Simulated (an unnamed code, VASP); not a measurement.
## HfS2: VASP beside the unnamed code

Aim: how closely do two programs agree when they are given the same cell, functional and k mesh? Of the first pair: The structure shown is the start of the unnamed-code relaxation below; VASP solves that cell, so the two are compared at the walk's first step.

Main program and level: unnamed code; plane waves, with VASP 6.6.1 beside it; PBEsol.

## (1) The starting structure

The cell holds 3 atoms: 1 Hf and 2 S. Cell: a = 3.458 Å, b = 3.458 Å, c = 29.617 Å, α = 90.0°, β = 90.0°, γ = 120.0°. Vacuum lies along c. The height across the vacuum is the one that the program set for its solve, not the one typed.

## (2) the unnamed code: relaxation, PBEsol

The unnamed code runs on its default PAW (the set named soft_2) files.

The two programs are compared at the cell with which this relaxation starts, whose forces are those of its first step.

input.yaml reads:

```yaml
crystal:
  lattice:
    - [3.458, 0.0, 0.0]
    - [-1.729, 2.9947158463, 0.0]
    - [0.0, 0.0, 18.9085932453]
  atoms:
    - { symbol: Hf, position: [0.0, 0.0, 0.5] }
    - { symbol: S, position: [0.3333333333, 0.6666666667, 0.5769119418] }
    - { symbol: S, position: [0.6666666667, 0.3333333333, 0.4230880582] }
  periodic: [true, true, false]
kpoints:
  mp_grid: { grid: [9, 9, 1] }
hamiltonian:
  xc: pbesol
scf:
  occupations: { method: fermi_dirac, width: 0.02 }
relax:
  f_tol: 0.01
  max_steps: 80
  cell: {}
output:
  write_density: true
  write_potential: true
  elf: true
  volumetric_format: npy
```

On the command line:

```
> dft run input.yaml --threads 4 --pin off --max-ram 14745MiB --backend cpu --events-out ev --progress --plain --runs-dir out
```

Numbers of over 12 decimals in the logs are rounded to 6 here.

The log of the run:

```text
Warning: crystal.periodic: the lattice vector that does not repeat stood 0.000° off the slab's normal, 18.909 Å along it as the deck builds it. The run solves the slab on a vector along the normal, 29.617 Å long, with every atom where it was (on the deck's vector they left 16.00 Å outside them, and the widest stretch free of ions among them is 1.45 Å). A fractional position that the run reports is one of the run's ce [...]
crystal.periodic: the lattice vector that does not repeat stood 0.000° off the slab's normal, 18.909 Å along it as the deck builds it. The run solves the slab on a vector along the normal, 29.617 Å long, with every atom where it was (on the deck's vector they left 16.00 Å outside them, and the widest stretch free of ions among them is 1.45 Å). A fractional position that the run reports is one of the run's cell, which [...]
Engine: dft, aarch64-unknown-linux-gnu
Pseudopotentials: kind: paw
Pseudopotential: Hf, paw, valence charge 26, recommended cutoff 420 eV (normal), Hf.paw
Pseudopotential: S, paw, valence charge 6, recommended cutoff 420 eV (normal), S.paw
Functional definition: PBEsol
  exchange = pbesol_x
  correlation = pbesol_c
Crystal: 3 atoms, lattice volume = 306.708 Å³
Basis set: ecut = 420 eV, 5973 PW (Γ), exchange–correlation on 48×48×400 points (8 copies of the dense FFT grid, shifted against one another)
Bands: 23, of which v1, the nominal top of the filled ones, is band 19 counted from 1 (18 counted from 0)
Symmetry: 12 space group operations
Space group: P-3m1 (ITA 164), of the structure as read, at distance tolerance 6.7e-5 Å
k-points: 12 of 81
Non-local potential: Hf, projectors of the file, l = 0: 3, l = 1: 2, l = 2: 2, l = 3: 3
Non-local potential: S, projectors of the file, l = 0: 2, l = 1: 2, l = 2: 2
PAW form: soft (Blöchl's): semilocal exchange-correlation on the pseudo side does not see the compensation charge
PAW frozen core: Hf, regenerated for the run's functional, and the local potential with it (the file was generated under x = pbe(κ = 0.804, μ = 0.219515), c = pbe(β = 0.066725))
PAW frozen core: S, regenerated for the run's functional, and the local potential with it (the file was generated under x = pbe(κ = 0.804, μ = 0.219515), c = pbe(β = 0.066725))
PAW one-centre angular grid: Hf, 590 points (default); XC on 64 Gauss nodes
PAW one-centre angular grid: S, 110 points (default); XC on 64 Gauss nodes
Initial density: superposition of atomic densities (neutral atoms: chi_scale 0, normalization atom), corrected by the library's trained network
Initial wavefunctions: pseudopotential atomic-orbital guess
Functional: x = pbesol(κ = 0.804, μ = 0.123457), c = pbesol(β = 0.046)
SCF iter   1: F=—  HF=-17372.391410 eV  |F-HF|=—  |Δ(HF+E_count)|=         —  Δρ=2.33e-3  dr2=2.70e-2  ethr=1.77e-3  ⟨swp⟩=14.5  Hψ=2158  notcnv=0
[...]
Crystal: 3 atoms, lattice volume = 334.004 Å³
Basis set: ecut = 420 eV, 6423 PW (Γ), exchange–correlation on 48×48×400 points (8 copies of the dense FFT grid, shifted against one another)
iter 1 solved again at ethr=9.02e-6 eV; its pass at ethr=3.10e-3 eV (dr2=3.43e-3 eV) is discarded
SCF iter   1: F=—  HF=-17372.537296 eV  |F-HF|=—  |Δ(HF+E_count)|=         —  Δρ=7.03e-4  dr2=4.16e-3  ethr=9.02e-6  ⟨swp⟩=3.8  Hψ=2226  notcnv=0
preconditioner: auto → none  [insulator: Δε(μ)=1.167 eV  Ē_g=11.666 eV  σ=0.020 eV  W_gap=1.00  n_scr=16 (ndim 8)  ℏωp=11.1 eV  f_vac=0.784  D(μ)=0.00/eV (n_scr^D=0)  ε∞_Penn≈1.9]
SCF iter   2: F=—  HF=-17372.537222 eV  |F-HF|=—  |Δ(HF+E_count)|=   7.37e-5  Δρ=5.73e-4  dr2=4.24e-3  ethr=9.02e-6  ⟨swp⟩=3.6  Hψ=648  notcnv=0
SCF iter   3: F=—  HF=-17372.536329 eV  |F-HF|=—  |Δ(HF+E_count)|=   8.94e-4  Δρ=2.12e-4  dr2=1.55e-4  ethr=9.02e-6  ⟨swp⟩=3.2  Hψ=550  notcnv=0
SCF iter   4: F=—  HF=-17372.536263 eV  |F-HF|=—  |Δ(HF+E_count)|=   6.59e-5  Δρ=4.67e-5  dr2=4.58e-6  ethr=4.09e-7  ⟨swp⟩=3.4  Hψ=609  notcnv=0
SCF iter   5: F=—  HF=-17372.536263 eV  |F-HF|=—  |Δ(HF+E_count)|=   1.76e-7  Δρ=2.14e-5  dr2=7.97e-7  ethr=1.21e-8  ⟨swp⟩=2.8  Hψ=604  notcnv=0
SCF iter   6: F=-17372.536262 eV  HF=-17372.536263 eV  |F-HF|=2.93e-7  |Δ(HF+E_count)|=   4.07e-8  Δρ=6.25e-6  dr2=1.30e-7  ethr=7.89e-10  ⟨swp⟩=15.1  Hψ=3091  notcnv=0
SCF 3 converged in 6 iterations: F = -17372.536262 eV  dr2 = 1.30e-7
  Residual-converged pass: ⟨swp⟩=1.1  Hψ=325  notcnv=0  max |occ|·‖R‖ = 7.0e-9 eV (tolerance 1.0e-8 eV)  dr2=1.30e-7  dr2_onsite=1.79e-7  max |Δocc| = 1.7e-24
relax step   3: F+E_penalty+E_count = -17372.53626230 eV  Δ(F+E_penalty+E_count) = -1.576e-3 eV  max|allowed force component| = 1.030e-1 eV/Å  Δτ_max = 0.0316 Å  P = -0.064 N/m  Ω = 334.004 Å³  energy of the carried Pulay correction = -9.382e-4 eV  fix = [c, alpha, beta]  reactions: c -0.000 N/m  (6 SCF iters, dr2 threshold 3.00e-7 eV, accepted)
[...]
relax step   4: F+E_penalty+E_count = -17372.53788688 eV  Δ(F+E_penalty+E_count) = -1.625e-3 eV  max|allowed force component| = 1.202e-3 eV/Å  Δτ_max = 0.0135 Å  P = -0.024 N/m  Ω = 332.036 Å³  energy of the carried Pulay correction = -8.732e-4 eV  fix = [c, alpha, beta]  reactions: c -0.000 N/m  (5 SCF iters, dr2 threshold 3.00e-7 eV, accepted)
[...]
relax step   5: F+E_penalty+E_count = -17372.53880881 eV  Δ(F+E_penalty+E_count) = -9.219e-4 eV  max|allowed force component| = 2.057e-3 eV/Å  Δτ_max = 0.0000 Å  P = -0.021 N/m  Ω = 332.036 Å³  fix = [c, alpha, beta]  reactions: c -0.000 N/m  stress off target by 2.05e-2 N/m on what of the cell is left free  SCF on the basis re-selected at this cell (its energy is not comparable with the rows above)  (7 SCF iters)
basis re-selected at this cell: Δ(F+E_penalty+E_count) = -9.219e-4 eV, ΔP = +0.003 N/m vs the last step (what re-selecting the basis moved, of the pressure what is left beyond the Pulay correction that the steps carried, after the strain that the cell walked since its last selection, with what the two solves' SCF thresholds leave and, on support functions, any second-order correction that the steps lacked; it is no measure of the basis error at this ecutwfc). The dense FFT grid was sized anew with the basis: this SCF ran on 25×25×200 points, the steps before it on 24×24×200, so part of this shift can come from that change (see relax.cell in the input reference). [rest of the remark cut]
SCF converged after 7 iterations
Free energy (F): -17372.538809 eV
Harris-Foulkes:  -17372.538809 eV  (|F-HF|=1.42e-9)
Internal energy: -17372.538809 eV  (E = F + TS)
E sigma→0 (E₀):  -17372.538809 eV
Fermi energy:    -5.745680 eV
--- Per-component energies (eV) ---
  E_band       = -787.656547
  E_kinetic    = 634.867494
  E_local      = -79862.150200  (includes V_loc(G=0)·N_el)
  E_nonlocal   = -1180.785207
  E_hartree    = 39324.513039
  E_xc         = -489.571232
  E_vxc        = -440.139349  (∫ρ·V_xc dr)
  E_paw        = -7974.928517  (= ΣΔE_a)
  E_vpaw       = 1411.524803  (= ΣTr[D̂ρ^β])
  E_aug_tail   = 0.000002  (compensation charges beyond the density's cutoff)
  E_ewald      = 32174.140822
  E_core_change = 1.374990  (= ΣΔE_core)
  E_smearing   = -0.000000  (= −TS)
  E_closure    = 0.000000  (closes the sum)
  Σ components = -17372.538809   (vs F -17372.538809, Δ=0.00e0)
--- Forces (eV/Å), atoms counted from 1 ---
  atom   1  Hf     0.00000000     0.00000000     0.00000000
  atom   2  S     -0.00000000    -0.00000000    -0.00205732
  atom   3  S      0.00000000     0.00000000     0.00205732
  max |Σ_I F_I| component: 0.00e0 eV/Å
--- 2D stress c σ (N/m, compression-positive) ---
       -0.020550      -0.000000      -0.000000
       -0.000000      -0.020550       0.000000
       -0.000000       0.000000      -0.000000
  P = ½ c Tr σ = -0.0205 N/m
--- Band table (eV; the first three rows and the last of 12) ---
  k-point 0: bands = [... 15 lower, -9.0107, -7.2737, -6.2967, -6.2967, -4.3332, -4.3332, -3.5953, -0.9677]
  k-point 1: bands = [... 15 lower, -8.9337, -7.1748, -6.9900, -6.6473, -4.3373, -3.8912, -3.3089, -1.2248]
  k-point 2: bands = [... 15 lower, -8.7827, -8.5608, -7.1515, -6.8404, -4.6693, -3.1562, -2.7900, -1.3836]
  k-point 11: bands = [... 15 lower, -9.8941, -8.2606, -8.2606, -8.1795, -3.5625, -2.7143, -2.7143, -0.3494]
--- Relaxed structure (4 steps of the walk, 4 accepted, 1 SCFs on fresh bases) ---
  F+E_penalty+E_count = -17372.53880881 eV   max|allowed force component| = 2.057e-3 eV/Å   (the final SCF, on the basis selected at the relaxed cell)
  cell:  # Å, volume = 332.0359 Å³
    - [3.597952, 0.0, 0]
    - [-1.798976, 3.115917, 0]
    - [0, 0, 29.617186]
  atoms:
    - { symbol: Hf, position: [0, 0, 0.319217] }
    - { symbol: S, position: [0.333333, 0.666667, 0.368019] }
    - { symbol: S, position: [0.666667, 0.333333, 0.270414] }
```

Wall time 13 s (4 threads of Arm Neoverse V1, shared host); peak memory 0.67 GiB.

## (3) VASP: single point, PBEsol, start cell, pair 1

The same cell, functional, mesh and smearing now go to VASP, with its own data sets.

Lines of VASP's logs that name or quote its potential files are left out.

INCAR reads:

```
SYSTEM = HfS2
PREC = Accurate
ENCUT = 400
EDIFF = 1E-06
NELM = 120
ISMEAR = -1
SIGMA = 0.02
LREAL = .FALSE.
ALGO = Normal
GGA = PS
NBANDS = 17
LASPH = .TRUE.
LORBIT = 11
LWAVE = .FALSE.
LCHARG = .FALSE.
ISIF = 2
LDIPOL = .TRUE.
IDIPOL = 3
DIPOL = 0.5 0.5 0.319
LVHAR = .TRUE.
GGA_COMPAT = .FALSE.
EFERMI = MIDGAP
NELMDL = -8
```

POSCAR reads:

```
HfS2
1.0
    3.4580000000      0.0000000000      0.0000000000
   -1.7290000000      2.9947160000      0.0000000000
    0.0000000000      0.0000000000     29.6171860000
Hf S
1 2
Direct
    0.0000000000      0.0000000000      0.3192165859
    0.3333332777      0.6666665554      0.3683196979
    0.6666667223      0.3333334446      0.2701134402
```

KPOINTS reads:

```
Automatic mesh
0
Gamma
9 9 1
0 0 0
```

PAW data sets: Hf_pv and S (PBE family, release 64).

On the command line:

```
> mpirun -np 1 vasp_std
```

The log of the run:

```text
[banner, memory and clock lines left out]
running    1 mpi-ranks, on    1 nodes
 distrk:  each k-point on    1 cores,    1 groups
 distr:  one band on    1 cores,    1 groups

 POSCAR found type information on POSCAR HfS
 POSCAR found :  2 types and       3 ions
|                                                                             |
|               ----> ADVICE to this user running VASP <----                  |
|                                                                             |
|     You enforced a specific xc type in the INCAR file but a different       |
|     [... a line on the potential file left out ...]
|     I HOPE YOU KNOW WHAT YOU ARE DOING!                                     |
|                                                                             |

 LDA part: xc-table for (Slater+PW92), standard interpolation
 POSCAR, INCAR and KPOINTS ok, starting setup
 FFT: planning ... GRIDC
 FFT: planning ... GRID_SOFT
 FFT: planning ... GRID
 WAVECAR not read
 entering main loop
       N       E                     dE             d eps       ncg     rms          rms(c)
DAV:   1     0.107664370684E+03    0.10766E+03   -0.85806E+03   504   0.759E+02
DAV:   2    -0.122233600255E+02   -0.11989E+03   -0.11758E+03   575   0.164E+02
DAV:   3    -0.251708974687E+02   -0.12948E+02   -0.12897E+02   550   0.556E+01
DAV:   4    -0.253579700656E+02   -0.18707E+00   -0.18675E+00   575   0.840E+00
DAV:   5    -0.253629409336E+02   -0.49709E-02   -0.49697E-02   607   0.128E+00
DAV:   6    -0.253631323286E+02   -0.19140E-03   -0.19135E-03   584   0.247E-01
DAV:   7    -0.253631418944E+02   -0.95657E-05   -0.95635E-05   607   0.523E-02
DAV:   8    -0.253631424153E+02   -0.52094E-06   -0.52071E-06   576   0.121E-02    0.612E+01
DAV:   9    -0.240344398121E+02    0.13287E+01   -0.35310E+00   505   0.927E+00    0.422E+01
DAV:  10    -0.239793481413E+02    0.55092E-01   -0.21027E+00   562   0.818E+00    0.675E+00
DAV:  11    -0.238883879385E+02    0.90960E-01   -0.43192E-01   512   0.387E+00    0.264E+00
DAV:  12    -0.238867918831E+02    0.15961E-02   -0.35366E-02   613   0.109E+00    0.446E-01
DAV:  13    -0.238864919170E+02    0.29997E-03   -0.30750E-03   591   0.299E-01    0.483E-01
DAV:  14    -0.238860130119E+02    0.47891E-03   -0.98251E-04   588   0.161E-01    0.176E-01
[...]
DAV:  19    -0.238870303001E+02   -0.28841E-04   -0.99319E-07   494   0.429E-03    0.991E-03
DAV:  20    -0.238871044647E+02   -0.74165E-04   -0.71049E-06   493   0.828E-03    0.527E-03
DAV:  21    -0.238871140241E+02   -0.95594E-05   -0.13227E-07   488   0.156E-03    0.284E-03
DAV:  22    -0.238871487837E+02   -0.34760E-04   -0.26464E-06   471   0.388E-03    0.131E-03
DAV:  23    -0.238871505846E+02   -0.18009E-05   -0.24702E-08   491   0.574E-04    0.559E-04
DAV:  24    -0.238871571774E+02   -0.65928E-05   -0.20014E-07   412   0.106E-03    0.292E-04
DAV:  25    -0.238871583634E+02   -0.11860E-05   -0.16885E-08   467   0.389E-04    0.119E-04
DAV:  26    -0.238871590919E+02   -0.72847E-06   -0.36609E-09   416   0.216E-04
   1 F= -.23887159E+02 E0= -.23887159E+02  d E =-.465608E-09
```

(Continued in part 2 of 2.)

[Lines on the potential files, build, host, timing and source positions are cut from VASP's logs without a mark.]

[Logs are printed without paths, hosts, clocks, repeated set-up lines and the standing remarks that a program may print on its own settings, such as how far it seeks lower states.]

[Hosts, paths, dates, database ids (printed as entryN), source tags and the programs' standing remarks are cut or masked in the printed files.]

[VASP runs that did not converge can be left out without a line of their own.]
